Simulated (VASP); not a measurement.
# BiN (R3m) in VASP: further runs

The runs below take BiN through single point, relaxation of cell and atoms, with RPBE.

Program: VASP 6.6.1. These are calculated values, not measurements. Logs are shortened: lines on timing, memory, paths and dates and some standing lists are left out, and cuts for length are marked.

**1. The cell of the first run**

Symmetry: R3m, No. 160, trigonal system. Conventional cell: a = 3.627 Å, b = 3.627 Å, c = 10.009 Å, α = 90.00°, β = 90.00°, γ = 120.00°. Within 3.1 Å of Bi (site symmetry 3m) lie 6 N at 2.35 to 3.09 Å. Within 3.1 Å of N (site symmetry 3m) lie 6 Bi at 2.35 to 3.09 Å.

**2. Single point, RPBE**

INCAR reads:

```
PREC = Accurate ; ENCUT = 520
EDIFF = 1E-6 ; ISMEAR = 0
SIGMA = 0.02 ; LREAL = F
LASPH = T ; NELM = 60
ALGO = Normal ; ISIF = 2
LWAVE = F ; LCHARG = F
GGA = RP ; NBANDS = 17
```

KPOINTS reads:

```
Automatic mesh
0
Gamma
  12 12 12
```

POSCAR reads:

```
BiN
1.0
    1.8135243695      1.0470420939      2.9614759633
   -2.1195261734      1.2237105064      3.0863999879
   -0.0000016212     -2.0940770629      2.9614774896
Bi N
1 1
Direct
    0.5132976761      0.4601063093      0.5132976761
   -0.0465645543      0.1396938763     -0.0465645543
```

Potentials or basis: VASP PAW PBE potentials, release 64 (Bi_d, N).

Run with:

```
$ cat potpaw_PBE.64/Bi_d/POTCAR potpaw_PBE.64/N/POTCAR > POTCAR
$ mpirun -np 1 vasp_std > vasp.out
```

OUTCAR:

```text
PREC = Accurate
   ENCUT = 520
   EDIFF = 1E-6
   ISMEAR = 0
   LREAL = F
   LASPH = T
   NELM = 60
   ISIF = 2
   GGA = RP

 ion  position               nearest neighbor table
   1  0.513  0.460  0.513-   2 2.35   2 2.35   2 2.35
   2  0.953  0.140  0.953-   1 2.35   1 2.35   1 2.35

  LATTYP: Found a trigonal (rhomboedric) cell.
 ALAT       =     3.9389978818
 COS(alpha) =     0.5760583661

  Lattice vectors:

 A1 = (  -2.1195245522,   3.3177875693,   0.1249224983)
 A2 = (  -3.9330505429,   0.1766684125,   0.1249240246)
 A3 = (  -2.1195261734,   1.2237105064,   3.0863999879)

Analysis of symmetry for initial positions (statically):
=====================================================================
 Subroutine PRICEL returns:
 Original cell was already a primitive cell.

 Routine SETGRP: Setting up the symmetry group for a
 trigonal (rhombohedral) supercell.

 Subroutine GETGRP returns: Found  6 space group operations
 (whereof  6 operations were pure point group operations)
 out of a pool of 12 trial point group operations.

The static configuration has the point symmetry C_3v.

Analysis of symmetry for dynamics (positions and initial velocities):
=====================================================================
 Subroutine PRICEL returns:
 Original cell was already a primitive cell.

 Routine SETGRP: Setting up the symmetry group for a
 trigonal (rhombohedral) supercell.

 Subroutine GETGRP returns: Found  6 space group operations
 (whereof  6 operations were pure point group operations)
 out of a pool of 12 trial point group operations.

The dynamic configuration has the point symmetry C_3v.

 Subroutine INISYM returns: Found  6 space group operations
 (whereof  6 operations are pure point group operations),
 and found     1 'primitive' translations

----------------------------------------------------------------------------------------

                                     Primitive cell

  volume of cell :      38.0099

  direct lattice vectors                    reciprocal lattice vectors
     1.813524370  1.047042094  2.961475963     0.265382405  0.165139322  0.116771071
    -2.119526173  1.223710506  3.086399988    -0.244735135  0.141297944  0.099912422
    -0.000001621 -2.094077063  2.961477490    -0.010323596 -0.312397481  0.116771303

  length of vectors
     3.627052201  3.939000316  3.627052201     0.333667948  0.299738031  0.333667948

  position of ions in fractional coordinates (direct lattice)
     0.513297676  0.460106309  0.513297676
     0.953435446  0.139693876  0.953435446

  ion indices of the primitive-cell ions
   primitive index   ion index
                 1           1
                 2           2

----------------------------------------------------------------------------------------

 KPOINTS: Automatic mesh

Automatic generation of k-mesh.
 Grid dimensions read from file:
 generate k-points for:   12   12   12

 Generating k-lattice:

  Cartesian coordinates                     Fractional coordinates (reciprocal lattice)
     0.022115200  0.013761610  0.009730923     0.083333333 -0.000000000 -0.000000000
    -0.020394595  0.011774829  0.008326035     0.000000000  0.083333333 -0.000000000
    -0.000860300 -0.026033123  0.009730942    -0.000000000 -0.000000000  0.083333333

  Length of vectors
     0.027805662  0.024978169  0.027805662

  Shift w.r.t. Gamma in fractional coordinates (k-lattice)
     0.000000000  0.000000000  0.000000000

 Subroutine IBZKPT returns following result:
 ===========================================

 Found    189 irreducible k-points:

 Following reciprocal coordinates:
            Coordinates               Weight
  0.000000  0.000000  0.000000      1.000000
  0.083333  0.000000  0.000000      6.000000
  0.166667 -0.000000  0.000000      6.000000
  0.250000 -0.000000  0.000000      6.000000
  0.333333  0.000000  0.000000      6.000000
  0.416667  0.000000  0.000000      6.000000
[... 16 lines left out ...]
  0.250000  0.166667  0.000000      6.000000
  0.333333  0.166667  0.000000      6.000000
 [... further k-points ...]
   k-points           NKPTS =    189   k-points in BZ     NKDIM =    189   number of bands    NBANDS=     17
   number of dos      NEDOS =    301   number of ions     NIONS =      2
   total plane-waves  NPLWV =  23520
   dimension x,y,z NGX =    28 NGY =   30 NGZ =   28
   dimension x,y,z NGXF=    56 NGYF=   60 NGZF=   56
   ions per type =               1   1
   NGX,Y,Z   is equivalent  to a cutoff of  12.83, 12.66, 12.83 a.u.
   NGXF,Y,Z  is equivalent  to a cutoff of  25.67, 25.32, 25.67 a.u.
 SYSTEM =  unknown system
   PREC   = accura    normal or accurate (medium, high low for compatibility)
   ISTART =      0    job   : 0-new  1-cont  2-samecut
   ICHARG =      2    charge: 1-file 2-atom 10-const
   ISPIN  =      1    spin polarized calculation?
   LNONCOLLINEAR =      F non collinear calculations
   LSORBIT =      F    spin-orbit coupling
[... 92 lines left out ...]
      3     -15.5817      2.00000
      4     -15.5807      2.00000
      5     -15.5624      2.00000
      6      -7.7129      2.00000
[... 9 lines left out ...]
     16      18.7821      0.00000
     17      20.7414      0.00000

 k-point     5 :       0.3333    0.0000    0.0000
  band No.  band energies     occupation
      1     -15.6662      2.00000
      2     -15.6010      2.00000
      3     -15.5864      2.00000
      4     -15.5731      2.00000
      5     -15.5376      2.00000
      6      -7.1457      2.00000
[... 9 lines left out ...]
     16      19.6028      0.00000
     17      21.2404      0.00000

 k-point     6 :       0.4167    0.0000    0.0000
  band No.  band energies     occupation
      1     -15.6773      2.00000
      2     -15.6034      2.00000
      3     -15.5908      2.00000
      4     -15.5608      2.00000
      5     -15.5184      2.00000
      6      -6.5712      2.00000
[... 9 lines left out ...]
     16      20.5162      0.00000
     17      20.9158      0.00000

 k-point     7 :       0.5000   -0.0000    0.0000
  band No.  band energies     occupation
      1     -15.6815      2.00000
      2     -15.6047      2.00000
      3     -15.5924      2.00000
      4     -15.5558      2.00000
      5     -15.5113      2.00000
      6      -6.2871      2.00000
[... 9 lines left out ...]
     16      20.6339      0.00000
     17      21.0387      0.00000

 k-point     8 :       0.0000    0.0833    0.0000
  band No.  band energies     occupation
      1     -15.6520      2.00000
      2     -15.6183      2.00000
      3     -15.6183      2.00000
      4     -15.5643      2.00000
      5     -15.5643      2.00000
      6      -8.4728      2.00000
[... 9 lines left out ...]
     16      18.0388      0.00000
     17      18.0388      0.00000
[... 203 lines left out ...]
      1     -15.6481      2.00000
      2     -15.6192      2.00000
      3     -15.6116      2.00000
      4     -15.5674      2.00000
      5     -15.5645      2.00000
      6      -8.3419      2.00000
[... 9 lines left out ...]
     16      17.8736      0.00000
     17      18.9087      0.00000

 k-point    20 :       0.0000    0.1667    0.0000
  band No.  band energies     occupation
      1     -15.6500      2.00000
      2     -15.6188      2.00000
      3     -15.6188      2.00000
      4     -15.5611      2.00000
      5     -15.5611      2.00000
      6      -8.3083      2.00000
[... 9 lines left out ...]
     16      18.3596      0.00000
     17      18.5673      0.00000

 k-point    21 :       0.0833    0.1667    0.0000
  band No.  band energies     occupation
      1     -15.6482      2.00000
      2     -15.6194      2.00000
      3     -15.6111      2.00000
      4     -15.5700      2.00000
      5     -15.5598      2.00000
      6      -8.2870      2.00000
[... 9 lines left out ...]
     16      18.8930      0.00000
     17      19.0879      0.00000

 k-point    22 :       0.1667    0.1667    0.0000
  band No.  band energies     occupation
      1     -15.6481      2.00000
      2     -15.6155      2.00000
      3     -15.5918      2.00000
      4     -15.5827      2.00000
      5     -15.5610      2.00000
      6      -8.0834      2.00000
[... 9 lines left out ...]
     16      19.4100      0.00000
     17      19.5172      0.00000

 k-point    23 :       0.2500    0.1667    0.0000
  band No.  band energies     occupation
      1     -15.6574      2.00000
      2     -15.6089      2.00000
      3     -15.5877      2.00000
      4     -15.5720      2.00000
      5     -15.5582      2.00000
      6      -7.7102      2.00000
[... 9 lines left out ...]
     16      19.8505      0.00000
     17      20.5389      0.00000

 k-point    24 :       0.3333    0.1667    0.0000
  band No.  band energies     occupation
      1     -15.6714      2.00000
      2     -15.6119      2.00000
      3     -15.5751      2.00000
      4     -15.5734      2.00000
      5     -15.5356      2.00000
      6      -7.2016      2.00000
[... 9 lines left out ...]
     16      20.4145      0.00000
     17      21.3841      0.00000

 [... further k-points ...]

------------------------ aborting loop because EDIFF is reached ----------------------------------------

  FORCE on cell =-STRESS in cart. coord.  units (eV):
  Direction    XX          YY          ZZ          XY          YZ          ZX
  --------------------------------------------------------------------------------------
  -------------------------------------------------------------------------------------
  Total       -0.0074431      0.0030177      0.0056330      0.0090593     -0.0036985      0.0064059
  in kB       -0.3137369      0.1272029      0.2374383      0.3818654     -0.1558957      0.2700193
  external PRESSURE =       0.0169681 kB  Pullay stress =       0.0000000 kB

 VOLUME and BASIS-vectors are now :
 -----------------------------------------------------------------------------
  energy-cutoff  :      520.00
  volume of cell :       38.01
      direct lattice vectors                 reciprocal lattice vectors
     1.813524370  1.047042094  2.961475963     0.265382405  0.165139322  0.116771071
    -2.119526173  1.223710506  3.086399988    -0.244735135  0.141297944  0.099912422
    -0.000001621 -2.094077063  2.961477490    -0.010323596 -0.312397481  0.116771303

 POSITION                                       TOTAL-FORCE (eV/Angst)
 -----------------------------------------------------------------------------------
     -0.04433      0.02560      4.46031        -0.020245      0.011688      0.008265
      1.43299     -0.82734      6.07830         0.020245     -0.011688     -0.008265
 -----------------------------------------------------------------------------------
    total drift:                                0.000586     -0.000338      0.000774

  FREE ENERGIE OF THE ION-ELECTRON SYSTEM (eV)
  ---------------------------------------------------
  free  energy   TOTEN  =       -10.0228545567 eV

  energy  without entropy=      -10.0228545567  energy(sigma->0) =      -10.02285456
```

Run time: 3.1 min. Hardware: 1 thread of Intel Xeon 8259CL, shared host; peak memory 0.25 GiB.

Results:

* Free energy: -10.0229 eV
* Pressure: 0.0 GPa
* Largest force: 0.025 eV/Å
* Band gap on the k mesh: 0.27 eV (least direct gap 0.36 eV)

Forces in eV/Å, atoms in the order of the input:
```
Bi  -0.020  0.012  0.008
N    0.020 -0.012 -0.008
```

Levels at points of the mesh, in eV from the valence-band top:
```tsv
k point	band 7	band 8	band 9	band 10	band 11	band 12	band 13	band 14
(0.00, 0.00, 0.00)	-7.33	-1.77	-1.77	-1.60	3.63	5.77	5.77	9.44
(0.50, 0.00, 0.00)	-10.64	-2.27	-2.26	-0.22	0.27	3.44	4.16	8.21
(0.00, 0.50, 0.00)	-9.67	-1.54	-1.54	-1.35	1.73	3.83	3.83	8.77
(0.50, 0.50, 0.00)	-9.49	-4.98	-3.31	-2.92	3.00	4.78	6.11	7.55
```

Caveat: the PAW data sets were made with another functional, which shifts forces and pressure a little; spin-orbit coupling is left out, which moves the levels of the heavy elements.

**3. Single point, RPBE (atoms displaced along a vibrational mode)**

INCAR reads:

```
PREC     = Accurate       # precision mode
ENCUT    = 520            # plane-wave cutoff, eV
EDIFF    = 1E-6           # SCF threshold, eV
ISMEAR   = 0              # smearing method
SIGMA    = 0.02           # smearing width, eV
LREAL    = False          # projectors in reciprocal space
LASPH    = True           # aspherical terms in the spheres
NELM     = 60             # most SCF steps
ALGO     = Normal         # electronic algorithm
ISIF     = 2              # what is computed and relaxed
LWAVE    = False          # write WAVECAR
LCHARG   = True           # write CHGCAR
GGA      = RP             # functional
LELF     = True           # ELF
LVHAR    = True         
NBANDS   = 17             # bands
```

KPOINTS reads:

```
regular mesh
0
Gamma
  12 12 12
```

POSCAR reads:

```
BiN
1.0
    1.8319076816      1.0576538467      2.9915224909
   -1.8319076816      1.0576538467      2.9915224909
    0.0000000000     -2.1153033327      2.9915240326
Bi N
1 1
Direct
    0.5016430567      0.4950708298      0.5016430715
   -0.0245139326      0.0735417978     -0.0245141532
```

Potentials or basis: VASP PAW PBE potentials, release 64 (Bi_d, N).

Run with:

```
$ cat potpaw_PBE.64/Bi_d/POTCAR potpaw_PBE.64/N/POTCAR > POTCAR
$ mpirun -np 1 vasp_std > vasp.out
```

Run time: 2.6 min. Hardware: 1 thread of Intel Xeon 8259CL, shared host; peak memory 0.24 GiB.

The run converged. Its results:

```yaml
Free_energy: -9.9246 eV
Pressure: 1.5 GPa
Largest_force: 0.288 eV/Å
Band_gap_on_the_k_mesh: 0.25 eV (least direct gap 0.31 eV)
```

Forces on the atoms (eV/Å):
```
Bi   0.236 -0.136 -0.096
N   -0.236  0.136  0.096
```

Stress tensor (GPa, compression positive):
```
 2.48 -1.07 -0.76
-1.07  1.24  0.44
-0.76  0.44  0.93
```

Levels at points of the mesh, in eV from the valence-band top:
```csv
k point,band 8,band 9,band 10,band 11,band 12,band 13
"(0.00, 0.00, 0.00)",-2.01,-2.01,-1.81,5.79,6.18,6.18
"(0.50, 0.00, 0.00)",-1.65,-1.56,-0.61,0.66,2.94,2.99
"(0.00, 0.50, 0.00)",-1.51,-1.51,-1.10,0.99,2.71,2.71
"(0.50, 0.50, 0.00)",-6.18,-3.79,-3.57,4.19,4.96,5.97
```

Caveat: the cell differs from its parent crystal (atoms displaced along a vibrational mode); the PAW data sets were made with another functional, which shifts forces and pressure a little; spin-orbit coupling is left out, which moves the levels of the heavy elements. A k mesh can miss the band edges.

**4. Relaxation of cell and atoms, RPBE**

This run uses another cell than the first one, of 17.39 Å³/atom.

INCAR reads:

```
SYSTEM = BiN
PREC     = Accurate       ! precision mode
ENCUT    = 600            ! plane-wave cutoff, eV
EDIFF    = 1E-6           ! SCF threshold, eV
ISMEAR   = 0              ! smearing method
SIGMA    = 0.02           ! smearing width, eV
LREAL    = .False.        ! projectors in reciprocal space
LASPH    = .True.         ! aspherical terms in the spheres
NELM     = 80             ! most SCF steps
ALGO     = Normal         ! electronic algorithm
ISIF     = 3              ! what is computed and relaxed
LWAVE    = .False.        ! write WAVECAR
LCHARG   = .False.        ! write CHGCAR
GGA      = RP             ! functional
IBRION   = 2              ! ionic algorithm
NSW      = 100            ! ionic steps
EDIFFG   = -0.002         ! ionic threshold
```

KPOINTS reads:

```
regular mesh
0
Gamma
  12 12 12
  0 0 0
```

POSCAR reads:

```
BiN
1.0
    1.8319076816      1.0576538467      2.9915224909
   -1.8319076816      1.0576538467      2.9915224909
    0.0000000000     -2.1153033327      2.9915240326
Bi N
1 1
Direct
    0.5023899007      0.4928302979      0.5023899222
   -0.0356566292      0.1069698877     -0.0356569501
```

Run with:

```
$ cat potpaw_PBE.64/Bi_d/POTCAR potpaw_PBE.64/N/POTCAR > POTCAR
$ mpirun -np 1 vasp_std > vasp.out
```

Wall time 46 min (1 thread of Intel Xeon 8259CL, shared host); peak memory 0.29 GiB.

Results (log left out):

| Property | Result |
| --- | --- |
| Free energy | -10.0215 eV |
| Relaxed volume | 18.91 Å³/atom |
| Relaxed cell | a = 3.629 Å, b = 3.923 Å, c = 3.629 Å, α = 62.45°, β = 60.00°, γ = 62.45° |
| Space group after relaxing (to 0.1 Å) | R3m (No. 160) |
| Energy gained by relaxing | 36.5 meV/atom |
| Ionic steps | 40 |
| Pressure after relaxing | 0.0 GPa |
| Band gap on the k mesh | 0.30 eV (least direct gap 0.36 eV) |

The path:
| step | energy change (eV) | largest force (eV/Å) | pressure (GPa) | volume (Å³) |
| --- | --- | --- | --- | --- |
| 1 | 0.0000 | 0.1128 | 3.18 | 34.78 |
| 2 | -0.0222 | 0.3256 | -1.87 | 36.54 |
| 3 | -0.0225 | 0.3026 | -1.45 | 36.35 |
| 4 | -0.0437 | 0.2994 | -0.60 | 36.41 |
| 5 | -0.0575 | 0.2501 | 0.87 | 36.47 |
| 6 | -0.0578 | 0.2355 | 1.21 | 36.47 |
| 7 | -0.0700 | 0.1330 | 0.12 | 37.50 |
| 8 | -0.0718 | 0.0749 | -0.22 | 37.99 |
| 9 | -0.0719 | 0.0619 | -0.27 | 38.10 |
| 10 | -0.0725 | 0.0386 | 0.48 | 37.82 |
| 11 | -0.0726 | 0.0105 | 0.28 | 37.90 |
| 12 | -0.0728 | 0.0188 | -0.12 | 38.01 |
| 13 | -0.0728 | 0.0157 | -0.07 | 37.98 |
| 14 | -0.0728 | 0.0154 | -0.01 | 37.98 |
| 15 | -0.0728 | 0.0175 | -0.02 | 37.98 |
| 16 | -0.0728 | 0.0183 | 0.00 | 37.98 |
| 17 | -0.0729 | 0.0048 | -0.10 | 37.98 |
| 18 | -0.0729 | 0.0012 | -0.12 | 37.98 |
| 19 | -0.0729 | 0.0014 | -0.07 | 37.93 |
| 20 | -0.0729 | 0.0059 | 0.07 | 37.85 |
| 21 | -0.0729 | 0.0058 | 0.09 | 37.86 |
| 22 | -0.0729 | 0.0035 | 0.04 | 37.90 |
| 23 | -0.0729 | 0.0034 | 0.00 | 37.91 |
| 24 | -0.0729 | 0.0027 | -0.01 | 37.90 |
| 25 | -0.0729 | 0.0032 | 0.00 | 37.90 |
| 26 | -0.0729 | 0.0039 | -0.02 | 37.89 |
| 27 | -0.0729 | 0.0066 | -0.04 | 37.87 |
| 28 | -0.0729 | 0.0067 | -0.02 | 37.86 |
| 29 | -0.0729 | 0.0081 | 0.05 | 37.82 |
| 30 | -0.0729 | 0.0080 | 0.05 | 37.84 |
| 31 | -0.0729 | 0.0080 | 0.03 | 37.85 |
| 32 | -0.0729 | 0.0083 | 0.03 | 37.85 |
| 33 | -0.0729 | 0.0088 | 0.05 | 37.85 |
| 34 | -0.0729 | 0.0069 | 0.04 | 37.86 |
| 35 | -0.0729 | 0.0098 | 0.02 | 37.86 |
| 36 | -0.0729 | 0.0038 | -0.03 | 37.85 |
| 37 | -0.0729 | 0.0006 | -0.02 | 37.84 |
| 38 | -0.0729 | 0.0002 | -0.02 | 37.84 |
| 39 | -0.0729 | 0.0021 | -0.03 | 37.84 |
| 40 | -0.0729 | 0.0014 | 0.00 | 37.83 |

Final structure:
```
CELL_PARAMETERS angstrom
1.81447 1.04759 2.96305
-2.10329 1.21434 3.08096
0.00000 -2.09517 2.96305
ATOMIC_POSITIONS crystal
Bi 0.51267 0.46199 0.51267
N 0.95406 0.13781 0.95406
```

Levels at points of the mesh, in eV from the valence-band top:
```tsv
k point	band 8	band 9	band 10	band 11	band 12	band 13
(0.00, 0.00, 0.00)	-1.76	-1.76	-1.59	3.74	5.80	5.80
(0.50, 0.00, 0.00)	-2.24	-2.22	-0.23	0.30	3.42	4.12
(0.00, 0.50, 0.00)	-1.52	-1.52	-1.33	1.72	3.79	3.79
(0.50, 0.50, 0.00)	-5.02	-3.32	-2.95	3.06	4.81	6.11
```

Caveat: the PAW data sets were made with another functional, which shifts forces and pressure a little; spin-orbit coupling is left out, which moves the levels of the heavy elements.

**5. Summary**

| task | cell | cutoff (eV) | gap on the mesh (eV) | pressure (GPa) | largest force (eV/Å) |
| --- | --- | --- | --- | --- | --- |
| single point | a = 3.627, b = 3.939 Å, angles 62.6, 60.0, 62.6°, 2 atoms, atomic positions A | 520 | 0.27 | 0.0 | 0.02 |
| single point | a = 3.664 Å, angles 60.0°, 2 atoms, atomic positions B | 520 | 0.25 | 1.5 | 0.29 |
| relaxation of cell and atoms | relaxed from a = 3.664 Å, angles 60.0°, 2 atoms, atomic positions C | 600 | 0.30 | 0.0 | - |

Alike in all rows: level RPBE; potentials or basis VASP PAW PBE potentials, release 64 (Bi_d, N); no spin polarisation; k mesh 12 × 12 × 12; smearing gaussian 0.02 eV.

Caveats: the PAW data sets were made with another functional, which shifts forces and pressure a little; spin-orbit coupling is left out, which moves the levels of the heavy elements.

Absolute energies hang on the potentials; compare differences alone.
